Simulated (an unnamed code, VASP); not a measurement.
## SiHC (SiC(111) slab, H on both faces) in two plane-wave programs

One calculation is typed for both programs; each brings its own data sets. How far apart do they land? Of the first pair: The structure shown is the start of the unnamed-code relaxation below; VASP solves that cell, so the two are compared at the walk's first step.

Calculated with the unnamed code; plane waves, with VASP 6.6.1 beside it; LDA.

## 1. The starting structure

The cell holds 150 atoms: 50 Si, 50 C and 50 H. Cell: a = 15.415 Å, b = 15.415 Å, c = 15.717 Å, α = 90.0°, β = 90.0°, γ = 60.0°. It derives from SiC (zinc-blende). As first built, before any earlier steps moved the atoms or strained the cell (in the runner's words): zinc-blende SiC (a = 4.36 A), (111) slab of 4 atomic planes, 5 x 5 surface cells, H on the broken bonds of both faces; displaced by a Gaussian of 0.02 A. Vacuum lies along c.

## 2. The unnamed code: relaxation, LDA

The unnamed code runs on its PAW soft_1 files.

The two programs are compared at the cell with which this relaxation starts, whose forces are those of its first step.

Input file input.yaml:

```yaml
crystal:
  lattice:
    - [15.414927829866738, 0.0, 0.0]
    - [7.707463914933368, 13.349719098168324, 0.0]
    - [0.0, 0.0, 15.716558967083458]
  atoms:
    - { symbol: Si, position: [0.13198537605790042, 0.13219588630288565, 0.42728998761192083] }
    - { symbol: C, position: [0.20097224356449453, 0.0003000825709291629, 0.38983103138318687] }
    - { symbol: Si, position: [0.06336130779954524, 0.0671884397347617, 0.5858115708333229] }
    - { symbol: C, position: [0.13214996694388062, 0.13496281731941656, 0.5483477030711553] }
    - { symbol: Si, position: [0.13585425351812344, 0.33320037490646576, 0.4277842336001285] }
    - { symbol: C, position: [0.20032426708166734, 0.19981057536652486, 0.3868491029446271] }
    - { symbol: Si, position: [0.06827648113878096, 0.2642802351980027, 0.5890178698714117] }
    - { symbol: C, position: [0.1341489856733596, 0.33168520358169146, 0.5476056048468575] }
    - { symbol: Si, position: [0.13305228232772806, 0.5343573830084482, 0.42827543626654346] }
    - { symbol: C, position: [0.19709793793241853, 0.4028576046565183, 0.38757086893669923] }
    - { symbol: Si, position: [0.06698444909886649, 0.4677277757886677, 0.5883869437388952] }
    - { symbol: C, position: [0.13367779618707964, 0.5330852821133972, 0.5468415520077478] }
    - { symbol: Si, position: [0.13368664404083933, 0.732686923798646, 0.4280609497700464] }
    - { symbol: C, position: [0.19927281859751092, 0.5994159029627067, 0.38996904081978123] }
    - { symbol: Si, position: [0.0659586308151334, 0.6662866082772825, 0.588955241040877] }
    - { symbol: C, position: [0.133238776360732, 0.734772681767782, 0.5486411138253474] }
    - { symbol: Si, position: [0.13305717170527936, 0.933978937976912, 0.42771744595062033] }
    - { symbol: C, position: [0.20020968658813634, 0.8017951495317677, 0.3845615884522853] }
    - { symbol: Si, position: [0.0673998814421943, 0.8651718612939947, 0.5856063800332378] }
    - { symbol: C, position: [0.13162651824265684, 0.9327587396313762, 0.5481746854899767] }
    - { symbol: Si, position: [0.33401586286467866, 0.13250038035614053, 0.42630920470349504] }
    - { symbol: C, position: [0.40046346365172314, 0.998619655845312, 0.38785311214299717] }
    - { symbol: Si, position: [0.2658526026214457, 0.06658305618348838, 0.5891181054820132] }
    - { symbol: C, position: [0.3321064491514376, 0.13240696750923725, 0.5466837705422187] }
    - { symbol: Si, position: [0.33289507438665905, 0.3333928792954377, 0.42763773443539915] }
    - { symbol: C, position: [0.39952621200607835, 0.19826784074521706, 0.388448842897521] }
    - { symbol: Si, position: [0.26875486734702825, 0.2678556122151898, 0.5886723817978047] }
    - { symbol: C, position: [0.3362969184727962, 0.3326043442573217, 0.5489654938105436] }
    - { symbol: Si, position: [0.33617737594323766, 0.5311040530310192, 0.42663447482517913] }
    - { symbol: C, position: [0.39826699082888806, 0.3995598389506095, 0.3878018730502367] }
[... 114 atom lines left out ...]
    - { symbol: H, position: [0.9971095072928753, 0.4035201467541943, 0.31987166456448557] }
    - { symbol: H, position: [0.8667439022379229, 0.4637600866949789, 0.6833956003584026] }
    - { symbol: H, position: [0.0017862794956474853, 0.5983394323956251, 0.3200107687381124] }
    - { symbol: H, position: [0.8663265479175045, 0.6673078227676613, 0.680378425503195] }
    - { symbol: H, position: [0.0010910707567342514, 0.8004366104331804, 0.31924889819766256] }
    - { symbol: H, position: [0.8663335891879426, 0.8643616588357391, 0.6844388114834453] }
kpoints:
  mp_grid:
    grid: [1, 1, 1]
hamiltonian:
  xc: lda
  pseudopotentials:
    kind: paw
    xc_functional: pbe
    paw:
      folder: "./paw"
scf:
  occupations:
    method: fixed
relax:
  f_tol: 0.05
  max_steps: 150
output:
  forces: true
```

Command:

```
> python study.py
```

This run, without the script's others, took 65 s on 4 threads of Arm Neoverse V1, shared host.

## 3. VASP: single point, LDA, start cell, pair 1

The same cell, functional (in two slightly different forms) and mesh now go to VASP, with its own data sets.

Lines of VASP's logs that name or quote its potential files are left out.

Input file INCAR:

```
SYSTEM = SiHC
PREC = Accurate
ENCUT = 520
EDIFF = 1E-06
NELM = 120
ISMEAR = 0
SIGMA = 0.01
LREAL = Auto
ALGO = Normal
GGA = PW92
NBANDS = 330
LORBIT = 11
LWAVE = .FALSE.
LCHARG = .FALSE.
ISIF = 2
LASPH = .TRUE.
GGA_COMPAT = .FALSE.
EFERMI = MIDGAP
```

Input file POSCAR:

```
SiHC
1.0
   15.4149280000      0.0000000000      0.0000000000
    7.7074640000     13.3497190000      0.0000000000
    0.0000000000      0.0000000000     15.7165590000
Si C H
50 50 50
Direct
    0.1319819480      0.1321975391      0.4272881869
    0.0633654944      0.0671849348      0.5858088911
    0.1358545574      0.3331980246      0.4277844788
    0.0682747579      0.2642827164      0.5890156999
    0.1330510126      0.5343558168      0.4282744079
    0.0669886264      0.4677252008      0.5883857911
    0.1336834945      0.7326895795      0.4280580756
    0.0659583013      0.6662836873      0.5889584355
    0.1330571100      0.9339822059      0.4277144889
    0.0673969894      0.8651717688      0.5856052842
    0.3340192588      0.1324971709      0.4263083287
    0.2658522528      0.0665856712      0.5891175034
    0.3328972480      0.3333927853      0.4276381363
    0.2687531768      0.2678558253      0.5886721133
    0.3361759965      0.5311048120      0.4266328272
    0.2679857835      0.4652008031      0.5874822854
    0.3331765626      0.7323300213      0.4271672953
    0.2674470511      0.6649428351      0.5875140990
    0.3336859264      0.9329859303      0.4275872346
    0.2663551617      0.8673740623      0.5883857911
    0.5354993701      0.1315758032      0.4292160899
    0.4660946886      0.0639489116      0.5879213128
    0.5332157870      0.3334452208      0.4260919963
    0.4676697085      0.2666123534      0.5889011711
    0.5314154322      0.5341535653      0.4305522602
    0.4651087357      0.4676353113      0.5864833390
    0.5348334564      0.7330791008      0.4273136378
    0.4653746538      0.6660664543      0.5872786785
    0.5338754556      0.9330758198      0.4296487545
    0.4641968417      0.8653740202      0.5881249197
[... 114 atom lines left out ...]
    0.9971095407      0.4035216022      0.3198728169
    0.8667420751      0.4637625706      0.6833938650
    0.0017839311      0.5983421823      0.3200127967
    0.8663246930      0.6673099261      0.6803779377
    0.0010941245      0.8004363238      0.3192492708
    0.8663326304      0.8643627630      0.6844373504
```

Input file KPOINTS:

```
Automatic mesh
0
Gamma
1 1 1
0 0 0
```

Potentials, in the order of the species: Si, C and H (LDA family, release 64).

Command:

```
> export OMP_NUM_THREADS=3
> mpirun -np 1 vasp_gam
```

The log of the run:

```text
[banner, memory and clock lines left out]
running    1 mpi-ranks, on    1 nodes
[...]
Offloading initialized ...    1 GPUs detected
[...]
|                                                                             |
|               ----> ADVICE to this user running VASP <----                  |
|                                                                             |
|     You enforced a specific xc type in the INCAR file but a different       |
|     [... a line on the potential file left out ...]
|     I HOPE YOU KNOW WHAT YOU ARE DOING!                                     |
|                                                                             |

 LDA part: xc-table for (Slater(with rela. corr.)+PW92), standard interpolation
 POSCAR, INCAR and KPOINTS ok, starting setup
[...]
entering main loop
       N       E                     dE             d eps       ncg     rms          rms(c)
DAV:   1     0.363043986121E+04    0.36304E+04   -0.19336E+05   660   0.116E+03
DAV:   2    -0.531341623583E+03   -0.41618E+04   -0.39470E+04   934   0.254E+02
DAV:   3    -0.109312581970E+04   -0.56178E+03   -0.55614E+03   832   0.963E+01
DAV:   4    -0.112924073319E+04   -0.36115E+02   -0.36029E+02   952   0.275E+01
[...]
DAV:  25    -0.999032141937E+03   -0.51739E-05   -0.41580E-07   552   0.864E-04    0.639E-04
DAV:  26    -0.999032144236E+03   -0.22993E-05   -0.13408E-07   504   0.443E-04    0.216E-04
DAV:  27    -0.999032144909E+03   -0.67238E-06   -0.71143E-08   528   0.354E-04
   1 F= -.99903214E+03 E0= -.99903214E+03  d E =0.000000E+00
```

From OUTCAR (step 3):

```text
  FREE ENERGIE OF THE ION-ELECTRON SYSTEM (eV)
  ---------------------------------------------------
  free  energy   TOTEN  =      -999.0321449085 eV

  energy  without entropy=     -999.0321449085  energy(sigma->0) =     -999.03214491
```

## 4. Differences

Known differences besides the potentials themselves: the two LDA forms differ slightly; fixed occupations in the unnamed code, narrow Gaussian smearing in VASP; VASP's log shows a relativistic correction to its local exchange, the unnamed code's none; the unnamed code takes its cutoff from its data sets, VASP runs at 520 eV. Total energies have different zeros and are not compared.

Forces on 10 of the 150 atoms, those with the largest forces and the largest differences (eV/Å; atoms numbered as in POSCAR):

```
atom         unnamed x, y, z            VASP x, y, z
 C59   -0.326, -0.494, 4.327   -0.331, -0.499, 4.333
 C67   -0.376, -0.315, 2.470   -0.379, -0.316, 2.486
 C81     0.367, 0.912, 2.391     0.364, 0.910, 2.411
 C87    0.655, -0.019, 2.733    0.658, -0.018, 2.748
 C89     0.061, 0.328, 3.468     0.060, 0.326, 3.486
 C99   -0.254, -0.073, 3.461   -0.256, -0.077, 3.470
H101   -0.072, -0.029, 0.386   -0.072, -0.029, 0.349
H109  -0.034, -0.013, -2.829  -0.034, -0.014, -2.852
H127   -0.112, -0.156, 0.631   -0.112, -0.154, 0.594
H143     0.056, 0.023, 0.473     0.055, 0.023, 0.435
```

The forces differ by 10 meV/Å r.m.s., which is 1.3 % of the r.m.s. force of 0.781 eV/Å (both taken over all components). Where the cell holds vacuum, a pressure given here is an average over it and none of the material.

## 5. The unnamed code: relaxation, LDA

This run makes the geometry at which the two programs are then compared.

The structure compared here is the end of the unnamed-code relaxation.

This is the run of step 2 again, met here at its other cell.

## 6. VASP: single point, LDA, relaxed atoms in a fixed cell, pair 2

The same cell, functional (in two slightly different forms) and mesh now go to VASP, with its own data sets.

INCAR is that of step 3.

Input file POSCAR:

```
SiHC
1.0
   15.4149280000      0.0000000000      0.0000000000
    7.7074640000     13.3497190000      0.0000000000
    0.0000000000      0.0000000000     15.7165590000
Si C H
50 50 50
Direct
    0.1334600000      0.1333600000      0.4272500000
    0.0668100000      0.0666600000      0.5853600000
    0.1334400000      0.3333600000      0.4272300000
    0.0667600000      0.2667000000      0.5852700000
    0.1334300000      0.5333600000      0.4271900000
    0.0668300000      0.4666700000      0.5852900000
    0.1334000000      0.7333800000      0.4272600000
    0.0667800000      0.6666700000      0.5853000000
    0.1334300000      0.9333600000      0.4272300000
    0.0667300000      0.8667300000      0.5853000000
    0.3334600000      0.1333700000      0.4271600000
    0.2667900000      0.0667200000      0.5852600000
    0.3334400000      0.3333800000      0.4273700000
    0.2667800000      0.2666700000      0.5853100000
    0.3334300000      0.5333700000      0.4272500000
    0.2667200000      0.4667800000      0.5853200000
    0.3334100000      0.7333700000      0.4272500000
    0.2667500000      0.6666900000      0.5853100000
    0.3334400000      0.9333800000      0.4272500000
    0.2667800000      0.8667100000      0.5852800000
    0.5334500000      0.1334000000      0.4273200000
    0.4667600000      0.0667100000      0.5852700000
    0.5334400000      0.3334100000      0.4273700000
    0.4667900000      0.2667200000      0.5854000000
    0.5334200000      0.5334100000      0.4272700000
    0.4667600000      0.4667600000      0.5853300000
    0.5334300000      0.7334100000      0.4273200000
    0.4667500000      0.6667200000      0.5853300000
    0.5334600000      0.9333800000      0.4272200000
    0.4667700000      0.8667700000      0.5853200000
[... 114 atom lines left out ...]
    0.0000400000      0.4002600000      0.3198400000
    0.8668700000      0.4664100000      0.6810100000
    0.9999400000      0.6001600000      0.3198800000
    0.8665800000      0.6668800000      0.6811000000
    0.0000100000      0.8000900000      0.3198400000
    0.8666500000      0.8667900000      0.6810700000
```

KPOINTS is that of step 3.

The log of the run:

```text
[banner, memory and clock lines left out]
running    1 mpi-ranks, on    1 nodes
[...]
Offloading initialized ...    1 GPUs detected
[...]
[... a notice as in an earlier step ...]

 LDA part: xc-table for (Slater(with rela. corr.)+PW92), standard interpolation
 POSCAR, INCAR and KPOINTS ok, starting setup
[...]
entering main loop
       N       E                     dE             d eps       ncg     rms          rms(c)
DAV:   1     0.365425945513E+04    0.36543E+04   -0.19340E+05   660   0.116E+03
DAV:   2    -0.532201912387E+03   -0.41865E+04   -0.39718E+04   934   0.254E+02
DAV:   3    -0.109719425916E+04   -0.56499E+03   -0.55949E+03   848   0.966E+01
DAV:   4    -0.113193926944E+04   -0.34745E+02   -0.34657E+02   920   0.270E+01
[...]
DAV:  25    -0.100205731712E+04   -0.36857E-05   -0.42670E-07   536   0.587E-04    0.339E-04
DAV:  26    -0.100205732081E+04   -0.36917E-05   -0.16908E-07   512   0.414E-04    0.436E-04
DAV:  27    -0.100205732132E+04   -0.51694E-06   -0.44172E-08   544   0.205E-04
   1 F= -.10020573E+04 E0= -.10020573E+04  d E =0.000000E+00
```

OUTCAR, selected parts (step 6):

```text
  FREE ENERGIE OF THE ION-ELECTRON SYSTEM (eV)
  ---------------------------------------------------
  free  energy   TOTEN  =     -1002.0573213238 eV

  energy  without entropy=    -1002.0573213238  energy(sigma->0) =    -1002.05732132
```

## 7. Differences

Both answers:

```
              quantity  unnamed  VASP  difference
gap on the k mesh (eV)   3.001  2.995      +0.006
```

The largest component of a force difference here is 43 meV/Å. A gap on the mesh is an upper bound, since the band edges may lie between its points. Where the cell holds vacuum, a pressure given here is an average over it and none of the material.

## 8. Results

| Item | Value |
| --- | --- |
| r.m.s. force difference (single point, LDA, start cell, pair 1) | 1.3 % of the r.m.s. force |
| difference in gap on the k mesh (single point, LDA, relaxed atoms in a fixed cell, pair 2) | 0.0056 eV |
| r.m.s. force difference (single point, LDA, relaxed atoms in a fixed cell, pair 2) | 12 meV/Å |

In words: The r.m.s. force difference is 12 meV/Å (single point, LDA, relaxed atoms in a fixed cell, pair 2), at about the 12 meV/Å picked in this series as the mark of a large difference. Such differences can come from data sets, numerical settings and the points named under the comparisons, not from the functional's error against experiment.

[Lines on the potential files, build, host, timing and source positions are cut from VASP's logs without a mark.]

[Logs are printed without paths, hosts, clocks, repeated set-up lines and the standing remarks that a program may print on its own settings, such as how far it seeks lower states.]

[Hosts, paths, dates, database ids (printed as entryN), source tags and the programs' standing remarks are cut or masked in the printed files.]

[VASP runs that did not converge can be left out without a line of their own.]
